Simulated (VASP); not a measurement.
Runs of VASP 6.6.1 on Fe. Symmetry: Pm-3m, No. 221, cubic system. Conventional cell: a = 2.334 Å, b = 2.334 Å, c = 2.334 Å, α = 90.00°, β = 90.00°, γ = 90.00°. Fe (site symmetry m-3m) is surrounded by 6 Fe at 2.33 Å. The cell was built by a generator and needn't be a form met in nature.

```csv
task,cell,k mesh,cutoff (eV),gap on the mesh (eV),pressure (GPa)
relaxation of cell and atoms,relaxed,13 × 13 × 13,600,none,0.0
single point,"Pm-3m, 11.27 Å³/atom",16 × 16 × 16,520,none,-9.8
single point,"Pm-3m, 10.84 Å³/atom",13 × 13 × 13,520,none,-0.8
single point,"Pm-3m, 11.71 Å³/atom",16 × 16 × 16,520,none,(a)
single point,"Pm-3m, 10.84 Å³/atom",23 × 23 × 23,520,none,-0.8
```

Alike in all rows: level LDA; potentials or basis VASP PAW LDA potentials, release 64 (Fe); no spin polarisation; smearing fermi-dirac 0.1 eV.

Estimate the missing entries.

(a) -16.9.

Caveats: the run has no spin polarisation; the volume moved by over 15 % at a fixed basis, so the end points are rough (some runs); so large a pressure means that the cell lies far from this level's equilibrium, or that cutoff or potentials fall short (some runs).

A gap of «none» marks a metal or a gap under the smearing width.

Wall-clock times: LDA single point (4 runs), 2.9 to 9.9 s each; LDA cell relaxation, 18 s. They ran on one MPI rank of AMD EPYC 9R45 (Zen 5). Launch command: `mpirun -np 1 vasp_std > vasp.out`. Each time covers all that its run computed. The hosts were shared with other jobs, which can slow a run.
